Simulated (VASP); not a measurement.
# HfCo2 in VASP: single point with PBE

Aim: the single point of HfCo2 with PBE.

All numbers are computed with VASP 6.6.1; they aren't measurements. Logs are shortened: lines on timing, memory, paths and dates and some standing lists are left out, and cuts for length are marked.

## 1. The cell of the first run

The cell holds a disordered packing, 21 atoms: a = 6.768 Å, b = 6.517 Å, c = 7.003 Å, α = 87.64°, β = 91.42°, γ = 88.26°.

## 2. Single point, PBE

INCAR reads:

```
SYSTEM = HfCo2
PREC     = Accurate       ! precision mode
ENCUT    = 520            ! plane-wave cutoff, eV
EDIFF    = 1E-6           ! SCF threshold, eV
ISMEAR   = -1             ! smearing method
SIGMA    = 0.05           ! smearing width, eV
LREAL    = .FALSE.        ! projectors in reciprocal space
LASPH    = .TRUE.         ! aspherical terms in the spheres
NELM     = 120            ! most SCF steps
ALGO     = Normal         ! electronic algorithm
ISIF     = 2              ! what is computed and relaxed
LWAVE    = .FALSE.        ! write WAVECAR
LCHARG   = .FALSE.        ! write CHGCAR
GGA      = PE             ! functional
ISYM     = 0            
NBANDS   = 114            ! bands
GGA_COMPAT= .FALSE.
```

KPOINTS reads:

```
Automatic mesh
0
Gamma
  1 1 1
  0.25 0.25 0.25
```

POSCAR reads:

```
HfCo2
1.0
    6.7664260000      0.1015370000     -0.0862210000
    0.1015370000      6.5144130000      0.1399020000
   -0.0862210000      0.1399020000      7.0006530000
Hf Co
7 14
Direct
    0.2459587801      0.0738166847      0.1800954440
    0.0058502131      0.7023733973      0.4080899265
    0.1443737650      0.4472751032      0.8756842210
    0.2562492107      0.0270773018      0.6612735833
    0.5016455695      0.5733417396      0.6494012382
    0.8562252917      0.1316272539      0.4762773822
    0.4014701259      0.5967868802      0.2144123523
    0.7304130909      0.5128570965      0.9887857909
    0.5729525143      0.2027136663      0.8146243631
    0.8300436458      0.4397485494      0.6855598316
    0.1917908192      0.3631811945      0.4843450491
    0.5011524686      0.8561741459      0.9812046664
    0.7152008366      0.4966363944      0.3391807745
    0.4857437114      0.2316780811      0.4588879183
    0.5831350064      0.8712402626      0.4141565406
    0.8910227201      0.7879257042      0.7366640638
    0.0084405246      0.3702753404      0.1846398457
    0.6302136557      0.2051997616      0.1560806963
    0.9137374661      0.1336549095      0.8942585454
    0.1188237258      0.7808397348      0.9946425083
    0.8164389413      0.8743742856      0.1322070199
```

Potentials or basis: VASP PAW PBE potentials, release 64 (Hf_pv, Co).

Launch:

```sh
$ cat potpaw_PBE.64/Hf_pv/POTCAR potpaw_PBE.64/Co/POTCAR > POTCAR
$ mpirun -np 1 vasp_std > vasp.out
```

OUTCAR:

```text
SYSTEM = HfCo2
   PREC = Accurate
   ENCUT = 520
   EDIFF = 1E-6
   ISMEAR = -1
   LREAL = .FALSE.
   LASPH = .TRUE.
   NELM = 120
   ISIF = 2
   GGA = PE
   ISYM = 0

 ion  position               nearest neighbor table
   1  0.246  0.074  0.180-  17 2.48  20 2.51  12 2.66  14 2.76  18 2.77  11 2.93  19 2.98  15 3.01
                             3 3.22  21 3.24   7 3.25   2 3.33   4 3.37   6 3.42   7 3.61   4 3.66
   2  0.006  0.702  0.408-  13 2.46  21 2.50  16 2.53  11 2.54  17 2.72  10 2.84   6 3.01  15 3.04
                            20 3.04   7 3.10   4 3.30   1 3.33   3 3.70   5 3.78
   3  0.144  0.447  0.876-  20 2.36  17 2.41  10 2.48  19 2.61  11 2.84  16 2.89   8 2.95   5 3.04
                             7 3.11   1 3.22   4 3.26   9 3.31   2 3.70
   4  0.256  0.027  0.661-  11 2.49  14 2.51   9 2.68  12 2.92  19 2.95  20 2.96  16 3.01   6 3.02
                            15 3.02   3 3.26   2 3.30   5 3.35   1 3.37   1 3.66
   5  0.502  0.573  0.649-  10 2.37  15 2.58  14 2.65   9 2.66  13 2.69  11 2.79   8 2.81  12 3.02
                             3 3.04  16 3.08   7 3.10   4 3.35   2 3.78
   6  0.856  0.132  0.476-  10 2.54  14 2.57  15 2.59  13 2.67  18 2.70  17 2.75  11 2.77  16 2.83
                            19 2.94  21 3.00   2 3.01   4 3.02   9 3.12   1 3.42
   7  0.401  0.597  0.214-  13 2.34  12 2.42  15 2.63  20 2.65   8 2.81  11 2.82  14 2.91  18 2.99
                            17 3.09   5 3.10   2 3.10   3 3.11   1 3.25  21 3.43   1 3.61
   8  0.730  0.513  0.989-  10 2.31  18 2.40  17 2.44  13 2.46   9 2.64  21 2.67  12 2.68  16 2.73
                             5 2.81   7 2.81  19 2.84   3 2.95
   9  0.573  0.203  0.815-  19 2.38  18 2.41  10 2.52  14 2.54  12 2.56   8 2.64   5 2.66   4 2.68
                             6 3.12   3 3.31
  10  0.830  0.440  0.686-   8 2.31  16 2.36   5 2.37  19 2.47   3 2.48   9 2.52  13 2.54   6 2.54
                             2 2.84  11 2.90
  11  0.192  0.363  0.484-  14 2.16  17 2.41   4 2.49   2 2.54   6 2.77   5 2.79   7 2.82   3 2.84
                            10 2.90   1 2.93
  12  0.501  0.856  0.981-  21 2.37   7 2.42   9 2.56  20 2.65   1 2.66   8 2.68  18 2.78   4 2.92
                             5 3.02  15 3.07
  13  0.715  0.497  0.339-   7 2.34  18 2.41  17 2.42   8 2.46   2 2.46  14 2.49  10 2.54  15 2.65
                             6 2.67   5 2.69  21 2.91
  14  0.486  0.232  0.459-  11 2.16  18 2.37  15 2.45  13 2.49   4 2.51   9 2.54   6 2.57   5 2.65
                             1 2.76   7 2.91
  15  0.583  0.871  0.414-  14 2.45  21 2.56   5 2.58   6 2.59   7 2.63  13 2.65  18 2.80   1 3.01
                             4 3.02   2 3.04  16 3.06  12 3.07
  16  0.891  0.788  0.737-  20 2.34  10 2.36   2 2.53  19 2.56   8 2.73   6 2.83   3 2.89  21 2.90
                             4 3.01  15 3.06   5 3.08
  17  0.008  0.370  0.185-  11 2.41   3 2.41  13 2.42   8 2.44   1 2.48  19 2.68   2 2.72   6 2.75
                            18 2.81  20 3.06   7 3.09
  18  0.630  0.205  0.156-  14 2.37   8 2.40  13 2.41   9 2.41  21 2.48   6 2.70  19 2.73   1 2.77
                            12 2.78  15 2.80  17 2.81   7 2.99
  19  0.914  0.134  0.894-   9 2.38  21 2.44  10 2.47  16 2.56   3 2.61  17 2.68  20 2.71  18 2.73
                             8 2.84   6 2.94   4 2.95   1 2.98
  20  0.119  0.781  0.995-  16 2.34  21 2.36   3 2.36   1 2.51   7 2.65  12 2.65  19 2.71   4 2.96
                             2 3.04  17 3.06
  21  0.816  0.874  0.132-  20 2.36  12 2.37  19 2.44  18 2.48   2 2.50  15 2.56   8 2.67  16 2.90
                            13 2.91   6 3.00   1 3.24   7 3.43

IMPORTANT INFORMATION: All symmetrisations will be switched off!
NOSYMM: (Re-)initialisation of all symmetry stuff for point group C_1.

----------------------------------------------------------------------------------------

                                     Primitive cell

  volume of cell :     308.3283

  direct lattice vectors                    reciprocal lattice vectors
     6.766426000  0.101537000 -0.086221000     0.147847490 -0.002344539  0.001867763
     0.101537000  6.514413000  0.139902000    -0.002344539  0.153608861 -0.003098616
    -0.086221000  0.139902000  7.000653000     0.001867763 -0.003098616  0.142928744

  length of vectors
     6.767737040  6.516706152  7.002581599     0.147877874  0.153657998  0.142974529

  position of ions in fractional coordinates (direct lattice)
     0.245958780  0.073816685  0.180095444
     0.005850213  0.702373397  0.408089926
     0.144373765  0.447275103  0.875684221
     0.256249211  0.027077302  0.661273583
     0.501645569  0.573341740  0.649401238
     0.856225292  0.131627254  0.476277382
[... 13 lines left out ...]
     0.118823726  0.780839735  0.994642508
     0.816438941  0.874374286  0.132207020

  ion indices of the primitive-cell ions
   primitive index   ion index
                 1           1
                 2           2
                 3           3
                 4           4
                 5           5
                 6           6
[... 13 lines left out ...]
                20          20
                21          21

----------------------------------------------------------------------------------------

 KPOINTS: Automatic mesh

Automatic generation of k-mesh.
 Grid dimensions read from file:
 generate k-points for:    1    1    1

 Generating k-lattice:

  Cartesian coordinates                     Fractional coordinates (reciprocal lattice)
     0.147847490 -0.002344539  0.001867763     1.000000000 -0.000000000 -0.000000000
    -0.002344539  0.153608861 -0.003098616    -0.000000000  1.000000000  0.000000000
     0.001867763 -0.003098616  0.142928744    -0.000000000  0.000000000  1.000000000

  Length of vectors
     0.147877874  0.153657998  0.142974529

  Shift w.r.t. Gamma in fractional coordinates (k-lattice)
     0.250000000  0.250000000  0.250000000

 Subroutine IBZKPT returns following result:
 ===========================================

 Found      1 irreducible k-points:

 Following reciprocal coordinates:
            Coordinates               Weight
  0.250000  0.250000  0.250000      2.000000
   k-points           NKPTS =      1   k-points in BZ     NKDIM =      1   number of bands    NBANDS=    114
   number of dos      NEDOS =    301   number of ions     NIONS =     21
   total plane-waves  NPLWV = 129600
   dimension x,y,z NGX =    50 NGY =   48 NGZ =   54
   dimension x,y,z NGXF=   100 NGYF=   96 NGZF=  108
   ions per type =               7  14
   NGX,Y,Z   is equivalent  to a cutoff of  12.28, 12.25, 12.82 a.u.
   NGXF,Y,Z  is equivalent  to a cutoff of  24.56, 24.49, 25.64 a.u.
 SYSTEM =  HfCo2
   PREC   = accura    normal or accurate (medium, high low for compatibility)
   ISTART =      0    job   : 0-new  1-cont  2-samecut
   ICHARG =      2    charge: 1-file 2-atom 10-const
   ISPIN  =      1    spin polarized calculation?
   LNONCOLLINEAR =      F non collinear calculations
   LSORBIT =      F    spin-orbit coupling
   LASPH  =      T    aspherical Exc in radial PAW
   ENCUT  =  520.0 eV  38.22 Ry    6.18 a.u.  12.58 12.12 13.02*2*pi/ulx,y,z
   NELM   =    120;   NELMIN=  2; NELMDL= -5     # of ELM steps
   EDIFF  = 0.1E-05   stopping-criterion for ELM
   LREAL  =      F    real-space projection
   EDIFFG = 0.1E-04   stopping-criterion for IOM
   NSW    =      0    number of steps for IOM
   IBRION =     -1    ionic relax: 0-MD 1-quasi-New 2-CG
   NFREE  =      0    steps in history (QN), initial steepest desc. (CG)
   ISIF   =      2    stress and relaxation
   ISYM   =      0    0-nonsym 1-usesym 2-fastsym
   POTIM  = 0.5000    time-step for ionic-motion
   TEBEG  =    0.0;   TEEND  =   0.0 temperature during run
   PSTRESS=    0.0 pullay stress
   NELECT =     196.0000    total number of electrons
   NUPDOWN=      -1.0000    fix difference up-down
   EMIN   =  10.00;   EMAX   =-10.00  energy-range for DOS
   EFERMI =   0.00;   METHOD = LEGACY
   ISMEAR =    -1;   SIGMA  =   0.05  broadening in eV -4-tet -1-fermi 0-gaus
   EFERMI_NEDOS =   21; number of points for ismear=-14 and -15
   IALGO  =     38    algorithm
   IMIX   =      4    mixing-type and parameters
     AMIX     =   0.40;   BMIX     =  1.00
     AMIX_MAG =   1.60;   BMIX_MAG =  1.00
  volume/ion in A,a.u.               =      14.68        99.08
  Fermi-wavevector in a.u.,A,eV,Ry     =   1.407632  2.660038 26.958951  1.981427
  Thomas-Fermi vector in A             =   2.529871
   LORBIT       =      0    0 simple, 1 ext, 2 COOP (PROOUT), +10 PAW based schemes
   GGA     = PE    functional components
   LHFCALC =     F    Hartree Fock is set to
   AEXX    =    0.0000 exact exchange contribution
   IVDW    =     0    specifies the selected vdW correction
   LEPSILON=     F    determine dielectric tensor
   LRPA    =     F    only Hartree local field effects (RPA)
 non-spin polarized calculation
  energy-cutoff  :      520.00
  volume of cell :      308.33
 maximum number of plane-waves:      8312
 NGX is ok and might be reduce to    50
   NGX = 25   NGY = 25   NGZ = 27

 number of electron     196.0000001 magnetization

 Free energy of the ion-electron system (eV)
  ---------------------------------------------------
  ext. energy  EPLUGINS =         0.00000000
  ---------------------------------------------------
  free energy    TOTEN  =      -167.40628359 eV

  energy without entropy =     -167.08718464  energy(sigma->0) =     -167.24673411

 E-fermi :   7.2360     XC(G=0): -12.2802

 val. band max:        7.2090835086   @ k =   0.2500   0.2500   0.2500
 cond. band min:       7.2593410448   @ k =   0.2500   0.2500   0.2500
 fundamental gap:      0.0502575362
 Fermi energy:         7.2359695164

 k-point     1 :       0.2500    0.2500    0.2500
  band No.  band energies     occupation
      1     -23.4628      2.00000
      2     -23.4350      2.00000
      3     -23.3379      2.00000
      4     -23.3172      2.00000
      5     -23.2756      2.00000
      6     -23.2430      2.00000
[... 102 lines left out ...]
    109       8.2276      0.00000
    110       8.3695      0.00000
 [bands above 110 left out]

------------------------ aborting loop because EDIFF is reached ----------------------------------------

  FORCE on cell =-STRESS in cart. coord.  units (eV):
  Direction    XX          YY          ZZ          XY          YZ          ZX
  --------------------------------------------------------------------------------------
  -------------------------------------------------------------------------------------
  Total        0.2330636     -5.2534895     -5.6073040     -3.9640642      0.5989464      4.6156965
  in kB        1.2110765    -27.2988905    -29.1374291    -20.5986047      3.1123259     23.9847044
  external PRESSURE =     -18.4084144 kB  Pullay stress =       0.0000000 kB

 VOLUME and BASIS-vectors are now :
 -----------------------------------------------------------------------------
  energy-cutoff  :      520.00
  volume of cell :      308.33
      direct lattice vectors                 reciprocal lattice vectors
     6.766426000  0.101537000 -0.086221000     0.147847490 -0.002344539  0.001867763
     0.101537000  6.514413000  0.139902000    -0.002344539  0.153608861 -0.003098616
    -0.086221000  0.139902000  7.000653000     0.001867763 -0.003098616  0.142928744

 POSITION                                       TOTAL-FORCE (eV/Angst)
 -----------------------------------------------------------------------------------
      1.65623      0.53104      1.24991         0.672368     -0.084986      0.004230
      0.07572      4.63324      2.95466         0.133008     -0.403219      0.692568
      0.94681      3.05090      6.18049        -0.148246     -0.462017     -1.315949
      1.67963      0.29492      4.61104         0.641660     -1.290811      1.763143
      3.39657      3.87677      4.58319        -0.203591      0.928584      0.828701
      5.76588      1.01104      3.27884        -0.047333      0.160497      0.214899
[... 13 lines left out ...]
      0.79754      5.23793      7.06214         0.082948      0.867197      0.170198
      5.60176      5.79743      0.97747        -0.431942     -0.035688     -0.206918
 -----------------------------------------------------------------------------------
    total drift:                               -0.000025      0.000208      0.000597

  FREE ENERGIE OF THE ION-ELECTRON SYSTEM (eV)
  ---------------------------------------------------
  free  energy   TOTEN  =      -167.4062835889 eV

  energy  without entropy=     -167.0871846401  energy(sigma->0) =     -167.24673411
```

Run time: 5.7 min. Hardware: 1 thread of Intel Xeon 8481C, shared host; peak memory 0.34 GiB.

What came out:

```
Free energy   : -167.4063 eV
Pressure      : -1.8 GPa
Largest force : 2.277 eV/Å
```

Forces on the atoms (eV/Å):
```
Hf   0.672 -0.085  0.004
Hf   0.133 -0.403  0.693
Hf  -0.148 -0.462 -1.316
Hf   0.642 -1.291  1.763
Hf  -0.204  0.929  0.829
Hf  -0.047  0.160  0.215
Hf  -0.703 -0.567 -0.408
Co  -0.061  0.207  0.126
Co  -0.185  0.258 -0.201
Co   0.573 -0.586 -0.638
Co  -1.109  0.111  0.141
Co   0.232  0.373 -0.750
Co   0.381  0.007 -0.100
Co   0.849  0.185 -0.386
Co  -0.219 -0.173 -0.389
Co  -0.700  1.027  0.334
Co  -0.510 -0.012  0.023
Co   0.425 -0.129 -0.371
Co   0.330 -0.380  0.469
Co   0.083  0.867  0.170
Co  -0.432 -0.036 -0.207
```

Stress tensor (GPa, compression positive):
```
 0.12 -2.06  2.40
-2.06 -2.73  0.31
 2.40  0.31 -2.91
```

Caveat: the k points lie up to 0.97 Å⁻¹ apart, too coarse for converged energies, forces and pressures; the atoms stand as in a frame of molecular dynamics; spin-orbit coupling is left out, which moves the levels of the heavy elements; the run has no spin polarisation.
